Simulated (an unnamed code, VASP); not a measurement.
# Cross-check of W (W wire along [111], 2 atoms a period) between VASP and the unnamed code, part 2 of 2

One calculation is typed for both programs; each brings its own data sets. How far apart do they land? Of the first pair: The structure shown is the start of the unnamed-code relaxation below; VASP solves that cell, so the two are compared at the walk's first step.

VASP 6.6.1 and the unnamed code.

So far: Set-up; the unnamed code: relaxation, PBE; VASP: single point, PBE, start cell, pair 1.

## (3) VASP: single point, PBE, start cell, pair 1 (continued)

Level of this step: PBE; plane waves and PAW (W) (VASP).

Numbers of over 12 decimals in the logs are rounded to 6 here.

From OUTCAR (step 3):

```text
ion  position               nearest neighbor table
   1  0.376  0.420  0.000-   2 2.75   2 3.17
   2  0.624  0.580  0.667-   1 2.75   1 3.17

  LATTYP: Found a simple orthorhombic cell.
 ALAT       =     2.7453010000
 B/A-ratio  =     2.9483105860
 C/A-ratio  =     3.2936279118

 Subroutine GETGRP returns: Found  2 space group operations
 (whereof  1 operations were pure point group operations)

The static configuration has the point symmetry C_1 .
 The point group associated with its full space group is S_2 .

 Found     16 irreducible k-points:

   k-points           NKPTS =     16   k-points in BZ     NKDIM =     16   number of bands    NBANDS=     12

   dimension x,y,z NGX =    70 NGY =   60 NGZ =   20
   dimension x,y,z NGXF=   140 NGYF=  120 NGZF=   40

   ENCUT  =  520.0 eV  38.22 Ry    6.18 a.u.  16.81 15.05  5.10*2*pi/ulx,y,z

   NELECT =      12.0000    total number of electrons

 k-points in reciprocal lattice and weights: Automatic mesh
   0.00000000  0.00000000  0.00000000       0.033
   0.00000000  0.00000000  0.03333333       0.067
   0.00000000  0.00000000  0.06666667       0.067
   0.00000000  0.00000000  0.10000000       0.067
   0.00000000  0.00000000  0.13333333       0.067
   0.00000000  0.00000000  0.16666667       0.067
   0.00000000  0.00000000  0.20000000       0.067
   0.00000000  0.00000000  0.23333333       0.067
   0.00000000  0.00000000  0.26666667       0.067
[...]
0.00000000  0.00000000  0.46666667       0.067
   0.00000000  0.00000000  0.50000000       0.033

 average (electrostatic) potential at core
       1 -48.3347       2 -48.3347

 E-fermi :  -2.3453

 k-point     1 :       0.0000    0.0000    0.0000
  band No.  band energies     occupation
    ...
      2      -6.1682      2.00000
      3      -4.0174      2.00000
      4      -3.8971      2.00000
      5      -3.4109      2.00000
      6      -2.9371      1.99999
      7      -2.0484      0.00526
      8      -2.0425      0.00467
      9      -0.8202      0.00000
     10      -0.7854      0.00000
     11      -0.1570      0.00000
    ...

 k-point     2 :       0.0000    0.0000    0.0333
  band No.  band energies     occupation
    ...
      2      -6.1148      2.00000
      3      -3.9960      2.00000
      4      -3.8872      2.00000
      5      -3.4005      2.00000
      6      -2.9291      1.99998
      7      -2.0578      0.00634
      8      -2.0495      0.00538
      9      -0.8918      0.00000
     10      -0.8473      0.00000
     11      -0.1747      0.00000
    ...

 k-point     3 :       0.0000    0.0000    0.0667
  band No.  band energies     occupation
    ...
      2      -5.9557      2.00000
      3      -3.9332      2.00000
      4      -3.8582      2.00000
      5      -3.3690      2.00000
      6      -2.9079      1.99997
      7      -2.1033      0.01570
      8      -2.0578      0.00634
      9      -1.0756      0.00000
     10      -1.0127      0.00000
     11      -0.2098      0.00000
    ...

  Total       -7.7876272     -2.8394979    -14.0833382     -4.6215253      0.4111539      0.7146414
  in kB      -62.1009241    -22.6430262   -112.3048524    -36.8534585      3.2786668      5.6987691
  external PRESSURE =     -65.6829342 kB  Pullay stress =       0.0000000 kB

  energy-cutoff  :      520.00
  volume of cell :      200.92
      direct lattice vectors                 reciprocal lattice vectors
     9.042000000  0.000000000  0.000000000     0.110595001  0.000000000  0.000000000
     0.000000000  8.094000000  0.000000000     0.000000000  0.123548307  0.000000000
     0.000000000  0.000000000  2.745301000     0.000000000  0.000000000  0.364258783

 POSITION                                       TOTAL-FORCE (eV/Angst)
 -----------------------------------------------------------------------------------
      3.40000      3.40000      0.00000         3.562508      2.027006     -0.314260
      5.64153      4.69415      1.83020        -3.562508     -2.027006      0.314260
 -----------------------------------------------------------------------------------
    total drift:                               -0.000002     -0.000001     -0.000001

  FREE ENERGIE OF THE ION-ELECTRON SYSTEM (eV)
  ---------------------------------------------------
  free  energy   TOTEN  =       -16.4315476959 eV

  energy  without entropy=      -16.3798589494  energy(sigma->0) =      -16.40570332

 total charge
# of ion       s       p       d       tot
------------------------------------------
    1        0.683   0.229   3.791   4.703
    2        0.683   0.229   3.791   4.703
--------------------------------------------------
tot          1.367   0.457   7.582   9.406

[... 3 further parts left out ...]
```

## (4) Comparison

Known differences besides the potentials themselves: the data sets hold 28 valence electrons in the unnamed code (on its default PAW (the set named soft_2) files) and 12 in VASP; the cutoff is 420 eV in the unnamed code and 520 eV in VASP. Total energies have different zeros and are not compared.

Forces (eV/Å; atoms numbered as in POSCAR):

| atom | unnamed code x, y, z | VASP x, y, z |
| --- | --- | --- |
| W1 | 3.462, 1.968, -0.267 | 3.563, 2.027, -0.314 |
| W2 | -3.462, -1.968, 0.267 | -3.563, -2.027, 0.314 |

The forces differ by 73 meV/Å r.m.s., which is 3.1 % of the r.m.s. force of 2.373 eV/Å (both taken over all components).

## (5) the unnamed code: relaxation, PBE

This run makes the geometry at which the two programs are then compared. The cell compared in this pair holds 187.20 Å³, against 200.92 Å³ for the pair before.

The structure compared here is the end of the unnamed-code relaxation.

This is the run of step 2 again, met here at its other cell.

## (6) VASP: single point, PBE, cell relaxed in part, pair 2

The same cell, functional, mesh and smearing now go to VASP, with its own data sets.

File INCAR:

```
SYSTEM = W
PREC = Accurate
ENCUT = 600
EDIFF = 1E-06
NELM = 120
ISMEAR = -1
SIGMA = 0.05
LREAL = .FALSE.
ALGO = Normal
GGA = PE
NBANDS = 12
LASPH = .TRUE.
LORBIT = 11
LWAVE = .FALSE.
LCHARG = .FALSE.
ISIF = 2
GGA_COMPAT = .FALSE.
```

File POSCAR:

```
W
1.0
    9.0420000000      0.0000000000      0.0000000000
    0.0000000000      8.0940000000      0.0000000000
    0.0000000000      0.0000000000      2.5579195835
W
2
Direct
    0.4030039869      0.4229607687      0.0036209540
    0.5969438671      0.5770574023      0.6630457130
```

File KPOINTS:

```
Automatic mesh
0
Gamma
1 1 30
0 0 0
```

PAW data sets: W (PBE family, release 64).

Launch:

```bash
$ mpirun -np 1 vasp_std
```

The program printed:

```text
[... set-up lines as in an earlier step ...]
 entering main loop
       N       E                     dE             d eps       ncg     rms          rms(c)
DAV:   1     0.498334809045E+02    0.49833E+02   -0.39996E+03   384   0.785E+02
DAV:   2    -0.130099371818E+02   -0.62843E+02   -0.57808E+02   704   0.119E+02
DAV:   3    -0.198251987925E+02   -0.68153E+01   -0.65741E+01   492   0.464E+01
DAV:   4    -0.200129549385E+02   -0.18776E+00   -0.18559E+00   544   0.777E+00
[...]
DAV:  14    -0.183235867257E+02   -0.10762E-04   -0.12383E-05   400   0.246E-02    0.460E-03
DAV:  15    -0.183235877901E+02   -0.10645E-05   -0.22481E-06   472   0.995E-03    0.171E-03
DAV:  16    -0.183235880248E+02   -0.23463E-06   -0.16333E-07   336   0.287E-03
   1 F= -.18323588E+02 E0= -.18304730E+02  d E =-.377170E-01
```

OUTCAR, selected parts (step 6):

```text
  Total       -0.9513468     -0.6704131     -1.0811040     -0.8109493      0.3327227      0.4623081
  in kB       -8.1420706     -5.7377088     -9.2525935     -6.9404832      2.8475959      3.9566490
  external PRESSURE =      -7.7107910 kB  Pullay stress =       0.0000000 kB

 POSITION                                       TOTAL-FORCE (eV/Angst)
 -----------------------------------------------------------------------------------
      3.64396      3.42344      0.00926         0.609578      0.435042     -0.259377
      5.39757      4.67070      1.69602        -0.609578     -0.435042      0.259377
 -----------------------------------------------------------------------------------
    total drift:                               -0.000000     -0.000001     -0.000000

  FREE ENERGIE OF THE ION-ELECTRON SYSTEM (eV)
  ---------------------------------------------------
  free  energy   TOTEN  =       -18.3235880248 eV

  energy  without entropy=      -18.2858710674  energy(sigma->0) =      -18.30472955

[... 1 part as in an earlier step ...]

[... 2 further parts left out ...]
[key lines of the parts left out:]
E-fermi :  -2.0426
```

## (7) Differences

What differs besides the data sets and the points named for the pairs above, as far as they apply: the data sets hold 28 valence electrons in the unnamed code (on its default PAW (the set named soft_2) files) and 12 in VASP; the cutoff is 420 eV in the unnamed code and 600 eV in VASP; the unnamed code's pressure holds a Pulay correction, VASP's none. Total energies have different zeros and are not compared.

Compared:

| quantity | unnamed code | VASP | difference |
| --- | --- | --- | --- |
| pressure (GPa) | 0.00 | -0.77 | +0.77 |

Forces (eV/Å; atoms numbered as in POSCAR):

| atom | unnamed code x, y, z | VASP x, y, z |
| --- | --- | --- |
| W1 | 0.001, 0.002, 0.008 | 0.610, 0.435, -0.259 |
| W2 | -0.001, -0.002, -0.008 | -0.610, -0.435, 0.259 |

The forces differ by 458 meV/Å r.m.s., where the r.m.s. force is 0.005 eV/Å in the unnamed code and 0.458 eV/Å in VASP: the atoms lie near their places of rest in the unnamed code, so a percentage would say little (all taken over all components).

## (8) What came out

- r.m.s. force difference (single point, PBE, start cell, pair 1): 3.1 % of the r.m.s. force
- r.m.s. force difference (single point, PBE, cell relaxed in part, pair 2): 100 % of the r.m.s. force
- difference in pressure (single point, PBE, cell relaxed in part, pair 2): 0.77 GPa

The r.m.s. force difference is 100 % of the r.m.s. force (single point, PBE, cell relaxed in part, pair 2), beyond the 3 % picked in this series as the mark of a large difference. The data sets hold unlike numbers of valence electrons (28 in the unnamed code and 12 in VASP), so part of the differences may come from the potentials. What causes the difference of the single point, PBE, start cell, pair 1 pair stays open here. What causes the difference of the single point, PBE, cell relaxed in part, pair 2 pair stays open here. How closely two codes agree says nothing of how well the functional describes the real material.

[Lines on the potential files, build, host, timing and source positions are cut from VASP's logs without a mark.]

[Logs are printed without paths, hosts, clocks, repeated set-up lines and the standing remarks that a program may print on its own settings, such as how far it seeks lower states.]

[Hosts, paths, dates, database ids (printed as entryN), source tags and the programs' standing remarks are cut or masked in the printed files.]

[VASP runs that did not converge can be left out without a line of their own.]
